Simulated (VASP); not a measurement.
# Ni3Pb2Se2: phonons from a supercell, part 2 of 4

Aim: the phonon dispersion and thermal properties of Ni3Pb2Se2. The start is a cell from a database of measured crystal structures.

VASP 6.6.1; PBEsol, spin-polarised from a ferromagnetic start; plane waves and PAW (Pb, Se, Ni).

So far. Step 2 (Relax the host): The run ended after 6 ionic steps, 0.027 eV below its first step, once forces and stress met EDIFFG = -0.02. The relaxed cell has a = 5.562, c = 14.226 Å (conventional setting).

### Step 3. Tight relaxation

Force constants are second derivatives, so residual forces and stress must first be far smaller than in an ordinary relaxation. Smearing, mesh and cutoff differ from the relaxation before, which can move the cell too.

Contents of INCAR:

```
SYSTEM = Ni3Pb2Se2
PREC = Accurate
ENCUT = 350
EDIFF = 1E-08
NELM = 120
ISMEAR = 1
SIGMA = 0.2
LREAL = .FALSE.
ALGO = Fast
GGA = PS
NBANDS = 35
ISPIN = 2
MAGMOM = 0 0 0 0 1 1 1
LMAXMIX = 4
LORBIT = 11
LWAVE = .FALSE.
LCHARG = .FALSE.
KPAR = 4
IBRION = 1
NSW = 30
ISIF = 3
EDIFFG = -0.002
POTIM = 0.4
```

Contents of POSCAR:

```
Ni3Pb2Se2
1.0
    2.7809496282      1.6055820164      4.7420420734
   -2.7809496282      1.6055820164      4.7420420734
    0.0000000000     -3.2111640329      4.7420420734
Pb Se Ni
2 2 3
Direct
    0.0000000000      0.0000000000      0.0000000000
    0.5000000000      0.5000000000      0.5000000000
    0.7194418108      0.7194418108      0.7194418108
    0.2805581892      0.2805581892      0.2805581892
    0.0000000000      0.5000000000      0.0000000000
    0.5000000000      0.0000000000      0.0000000000
    0.0000000000      0.0000000000      0.5000000000
```

Contents of KPOINTS:

```
Automatic mesh
0
Gamma
7 7 7
0 0 0
```

PAW data sets: Pb, Se and Ni (PBE family, release 64).

Command:

```
$ mpirun -np 4 vasp_std
```

Output:

```text
[banner, memory and clock lines left out]
running    4 mpi-ranks, on    1 nodes
 distrk:  each k-point on    1 cores,    4 groups
 distr:  one band on    1 cores,    1 groups

 POSCAR found type information on POSCAR PbSeNi
 POSCAR found :  3 types and       7 ions
 [... a notice as in an earlier step ...]

 LDA part: xc-table for (Slater+PW92), standard interpolation
 POSCAR, INCAR and KPOINTS ok, starting setup
 FFT: planning ... GRIDC
 FFT: planning ... GRID_SOFT
 FFT: planning ... GRID
 WAVECAR not read
 entering main loop
       N       E                     dE             d eps       ncg     rms          rms(c)
DAV:   1     0.285890439130E+03    0.28589E+03   -0.15906E+04  6160   0.106E+03
DAV:   2    -0.121385665602E+02   -0.29803E+03   -0.28445E+03  6344   0.278E+02
DAV:   3    -0.374168931433E+02   -0.25278E+02   -0.24194E+02  7385   0.908E+01
DAV:   4    -0.382070011233E+02   -0.79011E+00   -0.78626E+00  6913   0.166E+01
DAV:   5    -0.382220236847E+02   -0.15023E-01   -0.15017E-01  7229   0.232E+00    0.214E+01
RMM:   6    -0.430434998111E+02   -0.48215E+01   -0.45534E+01  6160   0.575E+01    0.260E+01
RMM:   7    -0.361418727010E+02    0.69016E+01   -0.14899E+01  6160   0.347E+01    0.661E+00
RMM:   8    -0.360569886878E+02    0.84884E-01   -0.10428E+00  6160   0.436E+00    0.335E+00
RMM:   9    -0.360258117431E+02    0.31177E-01   -0.25638E-01  6160   0.423E+00    0.941E-01
RMM:  10    -0.360276172985E+02   -0.18056E-02   -0.31523E-02  6244   0.107E+00    0.835E-01
RMM:  11    -0.360269157012E+02    0.70160E-03   -0.63301E-03  6228   0.433E-01    0.472E-01
RMM:  12    -0.360270630262E+02   -0.14733E-03   -0.14835E-03  6275   0.222E-01    0.187E-01
RMM:  13    -0.360270722944E+02   -0.92682E-05   -0.40315E-04  6363   0.143E-01    0.627E-02
RMM:  14    -0.360270770686E+02   -0.47743E-05   -0.17807E-04  6642   0.615E-02    0.358E-02
RMM:  15    -0.360270758440E+02    0.12247E-05   -0.33185E-05  6948   0.315E-02    0.168E-02
RMM:  16    -0.360270777498E+02   -0.19059E-05   -0.82732E-06  6960   0.166E-02    0.108E-02
RMM:  17    -0.360270778630E+02   -0.11318E-06   -0.26176E-06  7083   0.976E-03    0.441E-03
RMM:  18    -0.360270777709E+02    0.92063E-07   -0.65680E-07  7238   0.370E-03    0.180E-03
RMM:  19    -0.360270778113E+02   -0.40357E-07   -0.10596E-07  6170   0.181E-03    0.654E-04
RMM:  20    -0.360270778623E+02   -0.50970E-07   -0.30079E-08  4394   0.867E-04    0.297E-04
RMM:  21    -0.360270778536E+02    0.86179E-08   -0.62907E-09  3892   0.564E-04
   1 F= -.36027078E+02 E0= -.36026240E+02  d E =-.360271E+02  mag=    -0.0000
 BRION: g(F)=  0.190E-03 g(S)=  0.144E-04
 bond charge predicted
       N       E                     dE             d eps       ncg     rms          rms(c)
DAV:   1    -0.360272042503E+02   -0.12639E-03   -0.59117E-03  6551   0.325E-01    0.506E-02
RMM:   2    -0.360272219293E+02   -0.17679E-04   -0.38158E-04  6160   0.122E-01    0.277E-02
RMM:   3    -0.360272319351E+02   -0.10006E-04   -0.11169E-04  6160   0.822E-02    0.324E-02
RMM:   4    -0.360272220775E+02    0.98576E-05   -0.32820E-05  6160   0.501E-02    0.106E-02
RMM:   5    -0.360272212345E+02    0.84305E-06   -0.64009E-06  6160   0.140E-02    0.288E-03
RMM:   6    -0.360272212151E+02    0.19361E-07   -0.93616E-07  6342   0.605E-03    0.205E-03
RMM:   7    -0.360272211656E+02    0.49556E-07   -0.22991E-07  6444   0.284E-03    0.470E-04
RMM:   8    -0.360272211676E+02   -0.20450E-08   -0.52215E-08  4885   0.128E-03
   2 F= -.36027221E+02 E0= -.36026360E+02  d E =-.143314E-03  mag=     0.0000
[...]
3 F= -.36027266E+02 E0= -.36026396E+02  d E =-.449705E-04  mag=    -0.0000
[...]
4 F= -.36027324E+02 E0= -.36026421E+02  d E =-.579493E-04  mag=     0.0000
 BRION: g(F)=  0.213E-08 g(S)=  0.239E-05 retain N=  1 mean eig= 1.88
 eig:   1.877
 bond charge predicted
       N       E                     dE             d eps       ncg     rms          rms(c)
DAV:   1    -0.360274447631E+02   -0.12067E-03   -0.13128E-03  7773   0.397E-01    0.107E-01
RMM:   2    -0.360277678265E+02   -0.32306E-03   -0.20896E-03  6160   0.368E-01    0.193E-01
RMM:   3    -0.360273258235E+02    0.44200E-03   -0.89101E-04  6160   0.276E-01    0.215E-02
RMM:   4    -0.360273239485E+02    0.18750E-05   -0.25127E-05  6160   0.290E-02    0.437E-03
RMM:   5    -0.360273242176E+02   -0.26905E-06   -0.51703E-06  6160   0.163E-02    0.682E-03
RMM:   6    -0.360273240178E+02    0.19976E-06   -0.11381E-06  6190   0.846E-03    0.263E-03
RMM:   7    -0.360273241882E+02   -0.17042E-06   -0.33046E-07  6262   0.397E-03    0.226E-03
RMM:   8    -0.360273242146E+02   -0.26385E-07   -0.12045E-07  5807   0.267E-03    0.247E-04
RMM:   9    -0.360273242093E+02    0.53060E-08   -0.35430E-08  4745   0.803E-04
   5 F= -.36027324E+02 E0= -.36026427E+02  d E =-.121961E-06  mag=    -0.0000
 BRION: g(F)=  0.220E-06 g(S)=  0.355E-06 retain N=  2 mean eig= 4.73
 eig:   1.471  7.983
 reached required accuracy - stopping structural energy minimisation
```

The job ended after 4.1 min (4 MPI ranks of AMD EPYC 9R14 (Zen 4), shared host; peak memory 1.4 GiB).

OUTCAR, selected parts (step 3):

```text
  LATTYP: Found a trigonal (rhomboedric) cell.
 ALAT       =     5.7270007396
 COS(alpha) =     0.5284130677

The static configuration has the point symmetry D_3d.

 Found     44 irreducible k-points:

   k-points           NKPTS =     44   k-points in BZ     NKDIM =     44   number of bands    NBANDS=     35

   ENCUT  =  350.0 eV  25.72 Ry    5.07 a.u.   8.74  8.74  8.74*2*pi/ulx,y,z

   NELECT =      50.0000    total number of electrons

 E-fermi :   6.6314

 spin component 1
 k-point     1 :       0.0000    0.0000    0.0000
  band No.  band energies     occupation
    ...
     24       5.9124      1.00000
     25       6.1367      1.00130
     26       6.4268      1.02738
     27       6.4409      1.01952
     28       6.4409      1.01952
     29       9.9737     -0.00000
     30       9.9737     -0.00000
     31      10.3715     -0.00000
     32      10.3715     -0.00000
     33      10.5200     -0.00000
    ...

 k-point     2 :       0.1429    0.0000    0.0000
  band No.  band energies     occupation
    ...
     23       5.6295      1.00000
     24       6.0537      1.00017
     25       6.2073      1.00531
     26       6.5548      0.79941
     27       6.5566      0.79353
     28       6.9119     -0.03168
     29       9.5662     -0.00000
     30       9.8969     -0.00000
     31      10.0832     -0.00000
     32      10.7292      0.00000
    ...

 k-point     3 :       0.2857    0.0000    0.0000
  band No.  band energies     occupation
    ...
     21       5.4792      1.00000
     22       5.6100      1.00000
     23       5.7017      1.00000
     24       6.0846      1.00038
     25       6.3994      1.03476
     26       6.7721      0.03900
     27       7.0015     -0.01258
     28       8.2603     -0.00000
     29       8.7850     -0.00000
     30       9.6312     -0.00000
    ...

 k-point     4 :       0.4286    0.0000    0.0000
  band No.  band energies     occupation
    ...
     21       5.5435      1.00000
     22       5.5829      1.00000
     23       5.8368      1.00000
     24       6.1831      1.00339
     25       6.5118      0.91926
     26       6.7462      0.09203
     27       7.8107     -0.00000
     28       8.5309     -0.00000
     29       8.9600     -0.00000
     30       9.3288     -0.00000
    ...

  Total       -0.0056655     -0.0056655      0.0004496      0.0000000     -0.0000000      0.0000000
  in kB       -0.0715541     -0.0715541      0.0056781      0.0000000     -0.0000000      0.0000000
  external PRESSURE =      -0.0458101 kB  Pullay stress =       0.0000000 kB

  energy-cutoff  :      350.00
  volume of cell :      126.86
      direct lattice vectors                 reciprocal lattice vectors
     2.778782937  1.604331077  4.742577777     0.179934889  0.103885457  0.070285264
    -2.778782937  1.604331077  4.742577777    -0.179934889  0.103885457  0.070285264
     0.000000000 -3.208662153  4.742577777     0.000000000 -0.207770913  0.070285264

 POSITION                                       TOTAL-FORCE (eV/Angst)
 -----------------------------------------------------------------------------------
      0.00000     -0.00000     -0.00000         0.000000      0.000000     -0.000000
      0.00000     -0.00000      7.11387         0.000000      0.000000     -0.000000
      0.00000     -0.00000     10.23163        -0.000000      0.000000     -0.001688
      0.00000     -0.00000      3.99611         0.000000     -0.000000      0.001688
     -1.38939      0.80217      2.37129        -0.000000      0.000000     -0.000000
      1.38939      0.80217      2.37129         0.000000      0.000000      0.000000
      0.00000     -1.60433      2.37129        -0.000000      0.000000     -0.000000
 -----------------------------------------------------------------------------------
    total drift:                               -0.000000      0.000000     -0.000000

  FREE ENERGIE OF THE ION-ELECTRON SYSTEM (eV)
  ---------------------------------------------------
  free  energy   TOTEN  =       -36.0273242093 eV

  energy  without entropy=      -36.0246318444  energy(sigma->0) =      -36.02642675

 total charge
# of ion       s       p       d       tot
------------------------------------------
    1        1.731   1.343   0.153   3.227
    2        1.709   1.467   0.168   3.343
    3        1.457   2.346   0.080   3.883
    4        1.457   2.346   0.080   3.883
    5        0.424   0.439   8.478   9.341
    6        0.424   0.439   8.478   9.341
    7        0.424   0.439   8.478   9.341
--------------------------------------------------
tot          7.627   8.818  25.914  42.359

 magnetization (x)
# of ion       s       p       d       tot
------------------------------------------
    1       -0.000  -0.000  -0.000  -0.000
    2       -0.000  -0.000   0.000  -0.000
    3        0.000  -0.000   0.000  -0.000
    4        0.000  -0.000   0.000  -0.000
    5        0.000   0.000   0.000   0.000
    6        0.000   0.000   0.000   0.000
    7        0.000   0.000   0.000   0.000
--------------------------------------------------
tot          0.000  -0.000   0.000   0.000

[... 3 parts as in an earlier step ...]

[... 6 further parts left out ...]
```

CONTCAR:

```
Ni3Pb2Se2
   1.00000000000000
     2.7787829369942973    1.6043310766491832    4.7425777772518192
    -2.7787829369942973    1.6043310766491832    4.7425777772518192
     0.0000000000000000   -3.2086621533983002    4.7425777772518227
  Pb              Se              Ni
     2     2     3
Direct
    -0.0000000000000000   -0.0000000000000000   -0.0000000000000000
     0.5000000000000000    0.5000000000000000    0.5000000000000000
     0.7191326375006609    0.7191326375006609    0.7191326375006609
     0.2808673624993390    0.2808673624993390    0.2808673624993390
    -0.0000000000000000    0.5000000000000000   -0.0000000000000000
     0.5000000000000000   -0.0000000000000000   -0.0000000000000000
    -0.0000000000000000   -0.0000000000000000    0.5000000000000000
```

Little changed from the start: no atom moved by 0.005 Å and no cell edge by 0.1 %.

This step gave:

```yaml
electronic_cycles: 60
fermi_energy: 6.631 eV
pressure: -0.004581 GPa
```

The run ended after 5 ionic steps, 0.000 eV below its first step, once forces and stress met EDIFFG = -0.002.

(Continued in part 3 of 4.)

[Lines on the potential files, build, host, timing and source positions are cut from VASP's logs without a mark.]

[Logs are printed without paths, hosts, clocks, repeated set-up lines and the standing remarks that a program may print on its own settings, such as how far it seeks lower states.]

[Hosts, paths, dates, database ids (printed as entryN), source tags and the programs' standing remarks are cut or masked in the printed files.]

[Runs that stopped without an error message from VASP are left out.]
